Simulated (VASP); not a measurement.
Computed with PBE GGA, VASP's PBE PAW potentials (set 64) (plane waves; VASP).

The input files of a VASP run:

### POSCAR
```
Pd
2.7722390
  0.0000000000   0.7037401898   0.7104575038
  0.7076265791   0.0000000000   0.7104575038
  0.7076265791   0.7037401898   0.0000000000
Pd
1
Direct
  0.0000000000   0.0000000000   0.0000000000
```

File KPOINTS:
```
Automatic mesh
0
Gamma
14 14 14
0 0 0
```

INCAR:
```
ALGO  =  Normal
EDIFF  =  1E-3
ENCUT  =  400
GGA  =  PE
ISIF  =  2
ISMEAR  =  1
LASPH  =  .TRUE.
LCHARG  =  .FALSE.
LMAXMIX  =  4
LREAL  =  .FALSE.
LWAVE  =  .FALSE.
NELM  =  100
PREC  =  Accurate
SIGMA  =  0.1
SYSTEM  =  Pd
```

POTCAR, in this order: Pd (PBE.64 set). Program: vasp_std.

Output

OSZICAR:
```
       N       E                     dE             d eps       ncg     rms          rms(c)
DAV:   1     0.308861583514E+02    0.30886E+02   -0.45029E+03  7912   0.823E+02
DAV:   2    -0.518745905282E+01   -0.36074E+02   -0.34928E+02  8109   0.171E+02
DAV:   3    -0.548562166346E+01   -0.29816E+00   -0.29702E+00  8794   0.179E+01
DAV:   4    -0.548715608031E+01   -0.15344E-02   -0.15343E-02  8767   0.121E+00
DAV:   5    -0.548717508401E+01   -0.19004E-04   -0.19003E-04  7579   0.117E-01    0.729E+00
DAV:   6    -0.521688433713E+01    0.27029E+00   -0.12634E+00  7886   0.106E+01    0.359E+00
DAV:   7    -0.520771452348E+01    0.91698E-02   -0.39227E-03  8350   0.607E-01    0.195E+00
DAV:   8    -0.520404582257E+01    0.36687E-02   -0.10158E-03  7885   0.260E-01    0.378E-02
DAV:   9    -0.520405078943E+01   -0.49669E-05   -0.85640E-06  3960   0.320E-02
   1 F= -.52040508E+01 E0= -.52034682E+01  d E =-.174782E-02
```

File OUTCAR:
```
------------------------ aborting loop because EDIFF is reached ----------------------------------------
  FORCE on cell =-STRESS in cart. coord.  units (eV):
  Direction    XX          YY          ZZ          XY          YZ          ZX
  --------------------------------------------------------------------------------------
  Total        0.2090406      0.2270765      0.1947869      0.0000000      0.0000000      0.0000000
  in kB       22.2159378     24.1327113     20.7011129      0.0000000      0.0000000      0.0000000
  external PRESSURE =      22.3499206 kB  Pullay stress =       0.0000000 kB
  volume of cell :       15.08
      direct lattice vectors                 reciprocal lattice vectors
     0.000000000  1.950936000  1.969558000    -0.254879671  0.256287239  0.253864065
     1.961710000  0.000000000  1.969558000     0.254879671 -0.256287239  0.253864065
     1.961710000  1.950936000  0.000000000     0.254879671  0.256287239 -0.253864065
 POSITION                                       TOTAL-FORCE (eV/Angst)
 -----------------------------------------------------------------------------------
      0.00000      0.00000      0.00000         0.000000     -0.000000      0.000000
 -----------------------------------------------------------------------------------
    total drift:                               -0.000000     -0.000000     -0.000000
  FREE ENERGIE OF THE ION-ELECTRON SYSTEM (eV)
  ---------------------------------------------------
  free  energy   TOTEN  =        -5.2040507894 eV

  energy  without entropy=       -5.2023029711  energy(sigma->0) =       -5.20346818
```
(Selected blocks of OUTCAR.)

The compound is Pd in the fcc structure. The cell was not relaxed at this level, and it is slightly strained from cubic to face-centred orthorhombic (Fmmm). The run is one of a series of settings (EDIFF = 1E-3 against the base run), some of them coarse on purpose.
